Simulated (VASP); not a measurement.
# Sc3TlHg (Pm-3m) in VASP: further runs, part 2 of 2

VASP 6.6.1.

### Step 3. Relaxation of cell and atoms, PBE (species swapped into the RbAgF3 type (Pm-3m, No. 221))

INCAR reads:

```
SYSTEM = Sc3TlHg
ALGO     = Normal         ! electronic algorithm
EDIFF    = 1E-6           ! SCF threshold, eV
EDIFFG   = -0.04          ! ionic threshold
ENCUT    = 600            ! plane-wave cutoff, eV
GGA      = PE             ! functional
IBRION   = 2              ! ionic algorithm
ISIF     = 3              ! what is computed and relaxed
ISMEAR   = 0              ! smearing method
LASPH    = .TRUE.         ! aspherical terms in the spheres
LCHARG   = .FALSE.        ! write CHGCAR
LREAL    = .FALSE.        ! projectors in reciprocal space
LWAVE    = .FALSE.        ! write WAVECAR
NELM     = 100            ! most SCF steps
NSW      = 90             ! ionic steps
PREC     = Accurate       ! precision mode
SIGMA    = 0.1            ! smearing width, eV
```

KPOINTS reads:

```
k-points
0
G
  4 4 4
  0 0 0
```

POSCAR reads:

```
Sc3TlHg
1.0
    4.5826514900      0.0000000000      0.0000000000
    0.0000000000      4.5826514900      0.0000000000
    0.0000000000      0.0000000000      4.5826514900
Sc Tl Hg
3 1 1
Direct
    0.0000000000      0.5000000000      0.0000000000
    0.0000000000      0.0000000000      0.5000000000
    0.5000000000      0.0000000000      0.0000000000
    0.0000000000      0.0000000000      0.0000000000
    0.5000000000      0.5000000000      0.5000000000
```

Potentials or basis: VASP PAW PBE potentials, release 64 (Sc_sv, Tl_d, Hg).

On the command line:

```console
$ cat potpaw_PBE.64/Sc_sv/POTCAR potpaw_PBE.64/Tl_d/POTCAR potpaw_PBE.64/Hg/POTCAR > POTCAR
$ mpirun -np 1 vasp_std > vasp.out
```

OUTCAR:

```text
SYSTEM = Sc3TlHg
   EDIFF = 1E-6
   EDIFFG = -0.04
   ENCUT = 600
   GGA = PE
   IBRION = 2
   ISIF = 3
   ISMEAR = 0
   LASPH = .TRUE.
   LREAL = .FALSE.
   NELM = 100
   NSW = 90
   PREC = Accurate

 ion  position               nearest neighbor table
   1  0.000  0.500  0.000-   4 2.29   4 2.29   2 3.24   5 3.24   2 3.24   5 3.24   2 3.24   3 3.24
                             3 3.24   2 3.24   3 3.24   5 3.24   5 3.24   3 3.24
   2  0.000  0.000  0.500-   4 2.29   4 2.29   1 3.24   5 3.24   1 3.24   3 3.24   3 3.24   1 3.24
                             5 3.24   1 3.24   3 3.24   5 3.24   3 3.24   5 3.24
   3  0.500  0.000  0.000-   4 2.29   4 2.29   1 3.24   5 3.24   2 3.24   5 3.24   1 3.24   5 3.24
                             5 3.24   1 3.24   2 3.24   2 3.24   2 3.24   1 3.24
   4  0.000  0.000  0.000-   1 2.29   2 2.29   3 2.29   2 2.29   1 2.29   3 2.29   5 3.97   5 3.97
                             5 3.97   5 3.97   5 3.97   5 3.97   5 3.97   5 3.97
   5  0.500  0.500  0.500-   1 3.24   2 3.24   3 3.24   1 3.24   3 3.24   2 3.24   3 3.24   3 3.24
                             1 3.24   2 3.24   1 3.24   2 3.24   4 3.97   4 3.97   4 3.97   4 3.97

  LATTYP: Found a simple cubic cell.
[... 188 lines left out ...]
      2     -42.9207      2.00000
      3     -42.9207      2.00000
      4     -22.0759      2.00000
      5     -22.0759      2.00000
      6     -22.0759      2.00000
[... 436 lines left out ...]
--------------------------------------- Ionic step        3  -------------------------------------------

 number of electron      58.0000025 magnetization

 Free energy of the ion-electron system (eV)
  ---------------------------------------------------
  ext. energy  EPLUGINS =         0.00000000
  ---------------------------------------------------
  free energy    TOTEN  =       -18.91011662 eV

  energy without entropy =      -18.84354729  energy(sigma->0) =      -18.87683196

 E-fermi :   2.8665     XC(G=0):  -9.0963

 val. band max:        2.8395347046   @ k =   0.5000   0.2500   0.2500
 cond. band min:       2.9113078474   @ k =   0.5000   0.0000   0.0000
 fundamental gap:      0.0717731428
 Fermi energy:         2.8664861030

 k-point     1 :       0.0000    0.0000    0.0000
  band No.  band energies     occupation
      1     -47.6114      2.00000
      2     -47.6034      2.00000
      3     -47.6034      2.00000
      4     -26.2766      2.00000
      5     -26.2766      2.00000
      6     -26.2766      2.00000
[... 391 lines left out ...]
  FREE ENERGIE OF THE ION-ELECTRON SYSTEM (eV)
  ---------------------------------------------------
  free  energy   TOTEN  =       -18.9101166247 eV

  energy  without entropy=      -18.8435472917  energy(sigma->0) =      -18.87683196

 reached required accuracy - stopping structural energy minimisation
```

It took 2.5 min on 1 thread of Intel Xeon 6975P-C (Granite Rapids), shared host; peak memory 0.26 GiB.

Results:

| Quantity | Value |
| --- | --- |
| Free energy | -18.9101 eV |
| Relaxed volume | 31.06 Å³/atom |
| Relaxed cell | a = 5.375 Å, b = 5.375 Å, c = 5.375 Å, α = 90.00°, β = 90.00°, γ = 90.00° |
| Space group after relaxing (to 0.05 Å) | Pm-3m (No. 221) |
| Energy gained by relaxing | 1340.5 meV/atom |
| Ionic steps | 3 |
| Pressure after relaxing | -0.1 GPa |
| Band gap on the k mesh | none (metal or under the smearing width) |

Step by step:
| step | energy change (eV) | largest force (eV/Å) | pressure (GPa) | volume (Å³) |
| --- | --- | --- | --- | --- |
| 1 | 0.0000 | 0.0000 | 55.31 | 96.24 |
| 2 | -4.7701 | 0.0000 | -7.25 | 221.62 |
| 3 | -6.7024 | 0.0000 | -0.09 | 155.29 |

Final structure:
```
Sc Tl Hg
1.0
     5.37504    0.00000    0.00000
     0.00000    5.37504    0.00000
     0.00000    0.00000    5.37504
Sc Tl Hg
3 1 1
Direct
  0.00000 0.50000 0.00000
  0.00000 0.00000 0.50000
  0.50000 0.00000 0.00000
  0.00000 0.00000 0.00000
  0.50000 0.50000 0.50000
```

Caveat: the volume moved by over 15 % at a fixed basis, so the end points are rough. The run has no spin-orbit coupling, so splittings on Hg, Tl are missing.

### Step 4. Single point, PBE (species swapped into the RbAgF3 type (Pm-3m, No. 221))

INCAR reads:

```
SYSTEM = Sc3TlHg
ALGO = Fast
EDIFF = 1E-6
ENCUT = 520
GGA = PE
ISIF = 2
ISMEAR = 0
LASPH = .True.
LCHARG = .True.
LELF = .True.
LREAL = .False.
LVHAR = .True.
LWAVE = .False.
NBANDS = 37
NELM = 60
PREC = Accurate
SIGMA = 0.1
```

KPOINTS reads:

```
k-points
0
Gamma
  8 8 8
  0 0 0
```

POSCAR, as its differences from that of step 3:

```diff
@@ -2,5 +2,5 @@
 1.0
-    4.5826514900      0.0000000000      0.0000000000
-    0.0000000000      4.5826514900      0.0000000000
-    0.0000000000      0.0000000000      4.5826514900
+    5.3683233098      0.0000000000      0.0000000000
+    0.0000000000      5.3683233098      0.0000000000
+    0.0000000000      0.0000000000      5.3683233098
 Sc Tl Hg
```

On the command line:

```console
$ cat potpaw_PBE.64/Sc_sv/POTCAR potpaw_PBE.64/Tl_d/POTCAR potpaw_PBE.64/Hg/POTCAR > POTCAR
$ mpirun -np 1 vasp_std > vasp.out
```

Run time: 6 min. Hardware: 1 thread of Intel Xeon Platinum 8488C (Sapphire Rapids), shared host; peak memory 0.37 GiB.

It converged, with:

```
Free energy            : -18.9610 eV
Pressure               : 0.0 GPa
Band gap on the k mesh : none (metal or under the smearing width)
```

Levels at points of the mesh, in eV from the Fermi level:
```csv
k point,band 25,band 26,band 27,band 28,band 29,band 30,band 31,band 32,band 33,band 34
"(0.00, 0.00, 0.00)",-0.54,-0.54,-0.54,-0.07,-0.07,0.24,0.24,0.24,1.44,1.45
"(0.50, 0.00, 0.00)",-1.42,-1.29,-0.77,-0.77,0.04,0.04,0.37,0.56,0.96,1.24
"(0.50, 0.50, 0.00)",-2.83,-2.83,-1.19,-0.22,-0.22,0.05,0.80,0.80,0.87,0.87
"(0.50, 0.50, 0.50)",-2.56,-2.56,-2.56,-0.26,-0.26,-0.26,0.72,0.72,0.72,0.88
```

### Step 5. Relaxation of cell and atoms, PBE (species swapped into the RbAgF3 type (Pm-3m, No. 221))

INCAR reads:

```
SYSTEM = Sc3TlHg
PREC = Accurate
ENCUT = 600
EDIFF = 1E-7
ISMEAR = 0
SIGMA = 0.1
LREAL = .False.
LASPH = .True.
NELM = 80
ALGO = Fast
ISIF = 3
LWAVE = .False.
LCHARG = .False.
GGA = PE
IBRION = 2
NSW = 100
EDIFFG = -0.01
```

KPOINTS reads:

```
Automatic mesh
0
Gamma
  8 8 8
  0 0 0
```

POSCAR is that of step 4.

On the command line:

```console
$ cat potpaw_PBE.64/Sc_sv/POTCAR potpaw_PBE.64/Tl_d/POTCAR potpaw_PBE.64/Hg/POTCAR > POTCAR
$ mpirun -np 1 vasp_std > vasp.out
```

It took 17 min on 1 thread of Intel Xeon Platinum 8488C (Sapphire Rapids), shared host; peak memory 0.5 GiB.

It converged, with:

| Property | Result |
| --- | --- |
| Free energy | -18.9612 eV |
| Relaxed volume | 31.00 Å³/atom |
| Relaxed cell | a = 5.372 Å, b = 5.372 Å, c = 5.372 Å, α = 90.00°, β = 90.00°, γ = 90.00° |
| Space group after relaxing (to 0.05 Å) | Pm-3m (No. 221) |
| Energy gained by relaxing | 0.0 meV/atom |
| Ionic steps | 2 |
| Pressure after relaxing | 0.0 GPa |
| Band gap on the k mesh | none (metal or under the smearing width) |

Final structure:
```xyz
5
Lattice="5.3717 0.0000 0.0000 0.0000 5.3717 0.0000 0.0000 0.0000 5.3717" Properties=species:S:1:pos:R:3 pbc="T T T"
Sc    0.0000    2.6858    0.0000
Sc    0.0000    0.0000    2.6858
Sc    2.6858    0.0000    0.0000
Tl    0.0000    0.0000    0.0000
Hg    2.6858    2.6858    2.6858
```

Levels at points of the mesh, in eV from the Fermi level:
| k point | band 27 | band 28 | band 29 | band 30 | band 31 | band 32 |
| --- | --- | --- | --- | --- | --- | --- |
| (0.00, 0.00, 0.00) | -0.54 | -0.07 | -0.07 | 0.24 | 0.24 | 0.24 |
| (0.50, 0.00, 0.00) | -0.77 | -0.77 | 0.04 | 0.04 | 0.37 | 0.56 |
| (0.50, 0.50, 0.00) | -1.19 | -0.22 | -0.22 | 0.05 | 0.80 | 0.80 |
| (0.50, 0.50, 0.50) | -2.55 | -0.26 | -0.26 | -0.26 | 0.72 | 0.72 |

### Step 6. Single point, PBE (species swapped into the RbAgF3 type (Pm-3m, No. 221))

INCAR reads:

```
PREC = Accurate
ENCUT = 520
EDIFF = 1E-6
ISMEAR = 0
SIGMA = 0.1
LREAL = F
LASPH = T
NELM = 80
ALGO = Fast
ISIF = 2
LWAVE = F
LCHARG = F
GGA = PE
NBANDS = 37
```

KPOINTS reads:

```
Automatic mesh
0
Gamma
  4 4 4
```

POSCAR, as its differences from that of step 5:

```diff
@@ -2,5 +2,5 @@
 1.0
-    5.3683233098      0.0000000000      0.0000000000
-    0.0000000000      5.3683233098      0.0000000000
-    0.0000000000      0.0000000000      5.3683233098
+    4.5826514900      0.0000000000      0.0000000000
+    0.0000000000      4.5826514900      0.0000000000
+    0.0000000000      0.0000000000      4.5826514900
 Sc Tl Hg
```

Potentials or basis: VASP PAW PBE potentials, release 64 (Sc_sv, Tl_d, Hg).

On the command line:

```console
$ cat potpaw_PBE.64/Sc_sv/POTCAR potpaw_PBE.64/Tl_d/POTCAR potpaw_PBE.64/Hg/POTCAR > POTCAR
$ mpirun -np 1 vasp_std > vasp.out
```

It took 42 s on 1 thread of Intel Xeon Platinum 8488C (Sapphire Rapids), shared host; peak memory 0.22 GiB.

The run converged. Its results:

* Free energy: -12.2070 eV
* Pressure: 55.2 GPa
* Band gap on the k mesh: none (metal or under the smearing width)

Levels at points of the mesh, in eV from the Fermi level:
```csv
k point,band 27,band 28,band 29,band 30,band 31,band 32
"(0.00, 0.00, 0.00)",0.03,0.18,0.18,0.78,0.78,0.78
"(0.50, 0.00, 0.00)",-0.60,-0.60,0.08,0.08,0.91,1.10
"(0.50, 0.50, 0.00)",-1.53,-0.47,-0.47,-0.27,1.27,1.27
"(0.50, 0.50, 0.50)",-3.04,-0.29,-0.29,-0.29,1.03,1.03
```

Caveat: the pressure on the cell as given is tens of GPa. Spin-orbit coupling is left out, which matters for the levels of Hg, Tl.

### Step 7. The runs side by side

| task | cell | k mesh | cutoff (eV) | gap on the mesh (eV) | pressure (GPa) | relaxed volume (Å³/atom) |
| --- | --- | --- | --- | --- | --- | --- |
| single point | species swapped into the RbAgF3 type (Pm-3m, No. 221) | 4 × 4 × 4 | 520 | none | 55.2 | - |
| relaxation of cell and atoms | relaxed from: species swapped into the RbAgF3 type (Pm-3m, No. 221) | 4 × 4 × 4 | 600 | none | -0.1 | 31.06 |
| single point | species swapped into the RbAgF3 type (Pm-3m, No. 221) | 8 × 8 × 8 | 520 | none | 0.0 | - |
| relaxation of cell and atoms | relaxed from: species swapped into the RbAgF3 type (Pm-3m, No. 221) | 8 × 8 × 8 | 600 | none | 0.0 | 31.00 |

Alike in all rows: level PBE; potentials or basis VASP PAW PBE potentials, release 64 (Sc_sv, Tl_d, Hg); no spin polarisation; smearing gaussian 0.1 eV.

Caveats: the pressure on the cell as given is tens of GPa (some runs); the volume moved by over 15 % at a fixed basis, so the end points are rough (some runs).

Absolute energies hang on the potentials; compare differences alone.
